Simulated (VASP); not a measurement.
# VBr3 (Pm-3m) in VASP: notebook

The runs below take VBr3 through single point, with PBEsol.

Program: VASP 6.6.1. These are calculated values, not measurements. Logs are shortened: lines on timing, memory, paths and dates and some standing lists are left out, and cuts for length are marked.

## 1. The cell of the first run

Symmetry: Pm-3m, No. 221, cubic system. The conventional cell has a = 4.928 Å, b = 4.928 Å, c = 4.928 Å, α = 90.00°, β = 90.00°, γ = 90.00°. V (site symmetry m-3m) has 6 Br at 2.46 Å within 3.3 Å. Br (site symmetry 4/mmm) has 2 V at 2.46 Å within 3.3 Å.

## 2. Single point, PBEsol, collinear spin, ferromagnetic start (29.92 Å³/atom)

INCAR

```
PREC = Accurate
ENCUT = 520
EDIFF = 1E-6
ISMEAR = 0
SIGMA = 0.05
LREAL = False
LASPH = True
NELM = 150
ALGO = Normal
ISIF = 2
LWAVE = False
LCHARG = False
ISPIN = 2
MAGMOM = 1.9 0 0 0
LORBIT = 11
LMAXMIX = 4
GGA = PS
NBANDS = 29
```

KPOINTS

```
Automatic mesh
0
Gamma
  6 6 6
```

POSCAR

```
VBr3
1.0
    4.9278519010      0.0000000000      0.0000000000
    0.0000000000      4.9278519010      0.0000000000
    0.0000000000      0.0000000000      4.9278519010
V Br
1 3
Direct
    0.0000000000      0.0000000000      0.0000000000
    0.5000000000      0.0000000000      0.0000000000
    0.0000000000      0.0000000000      0.5000000000
    0.0000000000      0.5000000000      0.0000000000
```

Potentials or basis: VASP PAW PBE potentials, release 64 (V_sv, Br).

On the command line:

```console
> cat potpaw_PBE.64/V_sv/POTCAR potpaw_PBE.64/Br/POTCAR > POTCAR
> mpirun -np 1 vasp_std > vasp.out
```

OUTCAR:

```text
PREC = Accurate
   ENCUT = 520
   EDIFF = 1E-6
   ISMEAR = 0
   LREAL = False
   LASPH = True
   NELM = 150
   ISIF = 2
   ISPIN = 2
   LORBIT = 11
   GGA = PS

 ion  position               nearest neighbor table
   1  0.000  0.000  0.000-   2 2.46   3 2.46   4 2.46   3 2.46   4 2.46   2 2.46
   2  0.500  0.000  0.000-   1 2.46   1 2.46
   3  0.000  0.000  0.500-   1 2.46   1 2.46
   4  0.000  0.500  0.000-   1 2.46   1 2.46

  LATTYP: Found a simple cubic cell.
 ALAT       =     4.9278519010

  Lattice vectors:

 A1 = (   4.9278519010,   0.0000000000,   0.0000000000)
 A2 = (   0.0000000000,   4.9278519010,   0.0000000000)
 A3 = (   0.0000000000,   0.0000000000,   4.9278519010)

Analysis of symmetry for initial positions (statically):
=====================================================================
 Subroutine PRICEL returns:
 Original cell was already a primitive cell.

 Routine SETGRP: Setting up the symmetry group for a
 simple cubic supercell.

 Subroutine GETGRP returns: Found 48 space group operations
 (whereof 48 operations were pure point group operations)
 out of a pool of 48 trial point group operations.

The static configuration has the point symmetry O_h .

Analysis of symmetry for dynamics (positions and initial velocities):
=====================================================================
 Subroutine PRICEL returns:
 Original cell was already a primitive cell.

 Routine SETGRP: Setting up the symmetry group for a
 simple cubic supercell.

 Subroutine GETGRP returns: Found 48 space group operations
 (whereof 48 operations were pure point group operations)
 out of a pool of 48 trial point group operations.

The dynamic configuration has the point symmetry O_h .

Analysis of structural, dynamic, and magnetic symmetry:
=====================================================================
 Subroutine PRICEL returns:
 Original cell was already a primitive cell.

 Routine SETGRP: Setting up the symmetry group for a
 simple cubic supercell.

 Subroutine GETGRP returns: Found 48 space group operations
 (whereof 48 operations were pure point group operations)
 out of a pool of 48 trial point group operations.

The overall configuration has the point symmetry O_h .

 Subroutine INISYM returns: Found 48 space group operations
 (whereof 48 operations are pure point group operations),
 and found     1 'primitive' translations

----------------------------------------------------------------------------------------

                                     Primitive cell

  volume of cell :     119.6666

  direct lattice vectors                    reciprocal lattice vectors
     4.927851901  0.000000000  0.000000000     0.202928176  0.000000000  0.000000000
     0.000000000  4.927851901  0.000000000     0.000000000  0.202928176  0.000000000
     0.000000000  0.000000000  4.927851901     0.000000000  0.000000000  0.202928176

  length of vectors
     4.927851901  4.927851901  4.927851901     0.202928176  0.202928176  0.202928176

  position of ions in fractional coordinates (direct lattice)
     0.000000000  0.000000000  0.000000000
     0.500000000  0.000000000  0.000000000
     0.000000000  0.000000000  0.500000000
     0.000000000  0.500000000  0.000000000

  ion indices of the primitive-cell ions
   primitive index   ion index
                 1           1
                 2           2
                 3           3
                 4           4

----------------------------------------------------------------------------------------

 KPOINTS: Automatic mesh

Automatic generation of k-mesh.
 Grid dimensions read from file:
 generate k-points for:    6    6    6

 Generating k-lattice:

  Cartesian coordinates                     Fractional coordinates (reciprocal lattice)
     0.033821363  0.000000000  0.000000000     0.166666667  0.000000000  0.000000000
     0.000000000  0.033821363  0.000000000     0.000000000  0.166666667  0.000000000
     0.000000000  0.000000000  0.033821363     0.000000000  0.000000000  0.166666667

  Length of vectors
     0.033821363  0.033821363  0.033821363

  Shift w.r.t. Gamma in fractional coordinates (k-lattice)
     0.000000000  0.000000000  0.000000000

 Subroutine IBZKPT returns following result:
 ===========================================

 Found     20 irreducible k-points:

 Following reciprocal coordinates:
            Coordinates               Weight
  0.000000  0.000000  0.000000      1.000000
  0.166667  0.000000  0.000000      6.000000
  0.333333  0.000000  0.000000      6.000000
  0.500000  0.000000  0.000000      3.000000
  0.166667  0.166667  0.000000     12.000000
  0.333333  0.166667  0.000000     24.000000
[... 12 lines left out ...]
  0.500000  0.500000  0.333333      6.000000
  0.500000  0.500000  0.500000      1.000000
   k-points           NKPTS =     20   k-points in BZ     NKDIM =     20   number of bands    NBANDS=     29
   number of dos      NEDOS =    301   number of ions     NIONS =      4
   total plane-waves  NPLWV =  64000
   dimension x,y,z NGX =    40 NGY =   40 NGZ =   40
   dimension x,y,z NGXF=    80 NGYF=   80 NGZF=   80
   ions per type =               1   3
   NGX,Y,Z   is equivalent  to a cutoff of  13.49, 13.49, 13.49 a.u.
   NGXF,Y,Z  is equivalent  to a cutoff of  26.99, 26.99, 26.99 a.u.
 SYSTEM =  unknown system
   PREC   = accura    normal or accurate (medium, high low for compatibility)
   ISTART =      0    job   : 0-new  1-cont  2-samecut
   ICHARG =      2    charge: 1-file 2-atom 10-const
   ISPIN  =      2    spin polarized calculation?
   LNONCOLLINEAR =      F non collinear calculations
   LSORBIT =      F    spin-orbit coupling
   LASPH  =      T    aspherical Exc in radial PAW
   ENCUT  =  520.0 eV  38.22 Ry    6.18 a.u.   9.16  9.16  9.16*2*pi/ulx,y,z
   NELM   =    150;   NELMIN=  2; NELMDL= -5     # of ELM steps
   EDIFF  = 0.1E-05   stopping-criterion for ELM
   LREAL  =      F    real-space projection
[... 7 lines left out ...]
   TEBEG  =    0.0;   TEEND  =   0.0 temperature during run
   PSTRESS=    0.0 pullay stress
   NELECT =      34.0000    total number of electrons
   NUPDOWN=      -1.0000    fix difference up-down
   EMIN   =  10.00;   EMAX   =-10.00  energy-range for DOS
   EFERMI =   0.00;   METHOD = LEGACY
   ISMEAR =     0;   SIGMA  =   0.05  broadening in eV -4-tet -1-fermi 0-gaus
   EFERMI_NEDOS =   21; number of points for ismear=-14 and -15
   IALGO  =     38    algorithm
   IMIX   =      4    mixing-type and parameters
     AMIX     =   0.40;   BMIX     =  1.00
     AMIX_MAG =   1.60;   BMIX_MAG =  1.00
  volume/ion in A,a.u.               =      29.92       201.89
  Fermi-wavevector in a.u.,A,eV,Ry     =   1.076243  2.033804 15.759601  1.158298
  Thomas-Fermi vector in A             =   2.212121
   LORBIT       =     11    0 simple, 1 ext, 2 COOP (PROOUT), +10 PAW based schemes
   GGA     = PS    functional components
   LHFCALC =     F    Hartree Fock is set to
   AEXX    =    0.0000 exact exchange contribution
   IVDW    =     0    specifies the selected vdW correction
   LEPSILON=     F    determine dielectric tensor
   LRPA    =     F    only Hartree local field effects (RPA)
 spin polarized calculation
 Gauss-broadening in eV      SIGMA  =   0.05
  energy-cutoff  :      520.00
  volume of cell :      119.67
 maximum number of plane-waves:      3240
 NGX is ok and might be reduce to    40
   NGX = 19   NGY = 19   NGZ = 19

 number of electron      34.0000004 magnetization       1.9998087

 Free energy of the ion-electron system (eV)
  ---------------------------------------------------
  ext. energy  EPLUGINS =         0.00000000
  ---------------------------------------------------
  free energy    TOTEN  =       -17.45484250 eV

  energy without entropy =      -17.45009480  energy(sigma->0) =      -17.45246865

 E-fermi :   1.3337     XC(G=0):  -8.2005

 val. band max:        1.3318569412   @ k =   0.3333   0.3333   0.1667
 cond. band min:       1.3565578532   @ k =   0.3333   0.3333   0.3333
 fundamental gap:      0.0247009121
 Fermi energy:         1.3336519855

 spin component 1

 k-point     1 :       0.0000    0.0000    0.0000
  band No.  band energies     occupation
      1     -64.0211      1.00000
      2     -37.9873      1.00000
      3     -37.9873      1.00000
      4     -37.9873      1.00000
      5     -14.3746      1.00000
      6     -13.2761      1.00000
[... 21 lines left out ...]
     28       9.7172      0.00000
     29      13.7341      0.00000
[... 577 lines left out ...]
 k-point    20 :       0.5000    0.5000    0.5000
  band No.  band energies     occupation
      1     -64.0212      1.00000
      2     -37.9884      1.00000
      3     -37.9883      1.00000
      4     -37.9883      1.00000
      5     -13.4531      1.00000
      6     -13.4531      1.00000
[... 21 lines left out ...]
     28      11.5066      0.00000
     29      12.3737      0.00000
 Fermi energy:         1.3336519855

 spin component 2

 k-point     1 :       0.0000    0.0000    0.0000
  band No.  band energies     occupation
      1     -62.1868      1.00000
      2     -36.1768      1.00000
      3     -36.1768      1.00000
      4     -36.1768      1.00000
      5     -14.3395      1.00000
      6     -13.2646      1.00000
[... 21 lines left out ...]
     28      10.1891      0.00000
     29      13.7496      0.00000
[... 577 lines left out ...]
 k-point    20 :       0.5000    0.5000    0.5000
  band No.  band energies     occupation
      1     -62.1869      1.00000
      2     -36.1783      1.00000
      3     -36.1783      1.00000
      4     -36.1783      1.00000
      5     -13.4416      1.00000
      6     -13.4416      1.00000
[... 21 lines left out ...]
     28      11.5647      0.00000
     29      12.5608      0.00000

------------------------ aborting loop because EDIFF is reached ----------------------------------------

  FORCE on cell =-STRESS in cart. coord.  units (eV):
  Direction    XX          YY          ZZ          XY          YZ          ZX
  --------------------------------------------------------------------------------------
  -------------------------------------------------------------------------------------
  Total        1.4852060      1.4852060      1.4852060     -0.0000000      0.0000000     -0.0000000
  in kB       19.8849421     19.8849421     19.8849421     -0.0000000      0.0000000     -0.0000000
  external PRESSURE =      19.8849421 kB  Pullay stress =       0.0000000 kB

 VOLUME and BASIS-vectors are now :
 -----------------------------------------------------------------------------
  energy-cutoff  :      520.00
  volume of cell :      119.67
      direct lattice vectors                 reciprocal lattice vectors
     4.927851901  0.000000000  0.000000000     0.202928176  0.000000000  0.000000000
     0.000000000  4.927851901  0.000000000     0.000000000  0.202928176  0.000000000
     0.000000000  0.000000000  4.927851901     0.000000000  0.000000000  0.202928176

 POSITION                                       TOTAL-FORCE (eV/Angst)
 -----------------------------------------------------------------------------------
      0.00000      0.00000      0.00000         0.000000      0.000000      0.000000
      2.46393      0.00000      0.00000         0.000000      0.000000      0.000000
      0.00000      0.00000      2.46393         0.000000      0.000000      0.000000
      0.00000      2.46393      0.00000         0.000000      0.000000      0.000000
 -----------------------------------------------------------------------------------
    total drift:                               -0.000000     -0.000000     -0.000000

  FREE ENERGIE OF THE ION-ELECTRON SYSTEM (eV)
  ---------------------------------------------------
  free  energy   TOTEN  =       -17.4548424970 eV

  energy  without entropy=      -17.4500947990  energy(sigma->0) =      -17.45246865

 total charge

# of ion       s       p       d       tot
------------------------------------------
    1        2.198   6.164   3.010  11.372
    2        1.600   3.262   0.023   4.885
    3        1.600   3.262   0.023   4.885
    4        1.600   3.262   0.023   4.885
--------------------------------------------------
tot          6.998  15.950   3.078  26.026

 magnetization (x)

# of ion       s       p       d       tot
------------------------------------------
    1        0.013   0.011   1.803   1.827
    2       -0.000  -0.016   0.008  -0.008
    3       -0.000  -0.016   0.008  -0.008
    4       -0.000  -0.016   0.008  -0.008
--------------------------------------------------
tot          0.012  -0.038   1.828   1.802
```

It took 79 s on 1 thread of AMD EPYC 9R45 (Zen 5), shared host; peak memory 0.3 GiB.

Results:

| Quantity | Value |
| --- | --- |
| Free energy | -17.4548 eV |
| Pressure | 2.0 GPa |
| Band gap on the k mesh | zero (filled and empty bands overlap) |
| Net moment | 2.00 μB per cell |
| Site moments | V +1.83; Br -0.01 μB |
| Valence electrons inside the program's atomic spheres | V 11.37; Br 4.88 |

Caveat: the PAW data sets were made with another functional, which shifts forces and pressure a little; semilocal functionals often make such compounds metallic where correlation or magnetic order opens a gap, which also shifts bond lengths.

## 3. Single point, PBEsol, collinear spin, ferromagnetic start (30.54 Å³/atom)

This run uses another cell than the first one, of 30.54 Å³/atom.

Changes to INCAR since step 2:

```diff
@@ -13,3 +13,3 @@
 ISPIN = 2
-MAGMOM = 1.9 0 0 0
+MAGMOM = 1.92 0 0 0
 LORBIT = 11
```

KPOINTS is that of step 2.

POSCAR

```
VBr3
1.0
    4.9618381605      0.0000000000      0.0000000000
    0.0000000000      4.9618381605      0.0000000000
    0.0000000000      0.0000000000      4.9618381605
V Br
1 3
Direct
    0.0000000000      0.0000000000      0.0000000000
    0.5000000000      0.0000000000      0.0000000000
    0.0000000000      0.0000000000      0.5000000000
    0.0000000000      0.5000000000      0.0000000000
```

Potentials or basis: VASP PAW PBE potentials, release 64 (V_sv, Br).

On the command line:

```console
> cat potpaw_PBE.64/V_sv/POTCAR potpaw_PBE.64/Br/POTCAR > POTCAR
> mpirun -np 1 vasp_std > vasp.out
```

Run time: 80 s. Hardware: 1 thread of AMD EPYC 9R45 (Zen 5), shared host; peak memory 0.3 GiB.

It converged, with:

```
Free energy                                           : -17.4780 eV
Pressure                                              : 1.0 GPa
Band gap on the k mesh                                : zero (filled and empty bands overlap)
Net moment                                            : 2.00 μB per cell
Site moments                                          : V +1.84; Br -0.01 μB
Valence electrons inside the program's atomic spheres : V 11.34; Br 4.88
```

Levels at points of the mesh, in eV from the Fermi level:
Spin up:
```
           k point  band 15  band 16  band 17  band 18  band 19  band 20
(0.00, 0.00, 0.00)    -1.40    -1.40    -1.21    -1.21    -1.21    -0.16
(0.50, 0.00, 0.00)    -1.55    -1.55    -1.20    -0.15     0.13     0.13
(0.50, 0.50, 0.00)    -2.48    -0.72     0.13     0.13     0.18     0.25
(0.50, 0.50, 0.50)    -0.70    -0.70     0.20     0.20     0.20     3.36
```
Spin down:
```tsv
k point	band 14	band 15	band 16	band 17	band 18	band 19
(0.00, 0.00, 0.00)	-1.40	-1.40	-1.40	0.55	0.55	0.55
(0.50, 0.00, 0.00)	-2.05	-1.54	-1.54	0.57	0.98	1.74
(0.50, 0.50, 0.00)	-2.45	-2.45	-0.71	1.34	1.75	1.75
(0.50, 0.50, 0.50)	-0.69	-0.69	-0.69	2.00	2.00	2.00
```

Caveat: the PAW data sets were made with another functional, which shifts forces and pressure a little; semilocal functionals often make such compounds metallic where correlation or magnetic order opens a gap, which also shifts bond lengths.

The gap in the log of VASP goes by the Fermi energy; the results here count the filled bands.